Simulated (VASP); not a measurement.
VASP runs on ScBRh$_{3}$ (space group Pm-3m) share one base input (PBEsol GGA, plane waves, VASP's PBE PAW potentials (set 64)) and change the settings named in each case.

### KPOINTS
```
Automatic
0
Gamma
8 8 8
0 0 0
```

### INCAR
```
SYSTEM = ScBRh3
PREC = Accurate; ENCUT = 400; LREAL = .FALSE.
LASPH = .TRUE.
EDIFF = 1E-6; NELM = 100; ALGO = Normal
LMAXMIX = 4
ISMEAR = 0; SIGMA = 0.1
GGA = PS
ISIF = 2
LWAVE = .FALSE.; LCHARG = .FALSE.
```

**POSCAR**
```
ScBRh3
1.0
  4.0966700000   0.0000000000   0.0000000000
  0.0000000000   4.0966700000   0.0000000000
  0.0000000000   0.0000000000   4.0966700000
Sc B Rh
1 1 3
direct
  0.0000000000   0.0000000000   0.0000000000
  0.5000000000   0.5000000000   0.5000000000
  0.0000000000   0.5000000000   0.5000000000
  0.5000000000   0.0000000000   0.5000000000
  0.5000000000   0.5000000000   0.0000000000
```

POTCAR, in this order: Sc_sv B Rh_pv (PBE.64 set). Program: vasp_std.

```tsv
change	E(σ→0) (eV/atom)	pressure (GPa)	−TS (eV)
base run	-8.3638	-4.51	-0.0191
GGA removed, POTCAR Sc_sv B Rh_pv (LDA.64 set)	-8.7913	-9.10	-0.0196
GGA_COMPAT = .FALSE., LNONCOLLINEAR = .TRUE., LSORBIT = .TRUE., MAGMOM = 0.0 0.0 0.0 0.0 0.0 0.0 0.0 0.0 0.0 0.0 0.0 0.0 0.0 0.0 0.0, program vasp_ncl	-8.4531	-4.39	-0.0194
KPOINTS 3×3×3 Γ-centred mesh	-8.3861	-4.89	-0.0164
```
 Energies of different potentials or functionals have different zeros.  At 400 eV the pressure can carry a Pulay error.

Left out are runs that ran out of time, are held back, or changed the cell or the kind of run, fixed moments of cells without a moment, rows past the twelfth, gaps on odd meshes, pressures of charged cells and columns that move by less than the noise.

The structure comes from a computed database's ScBRh3 entry; how it stands against other phases isn't given here. The cell was not relaxed at this level.
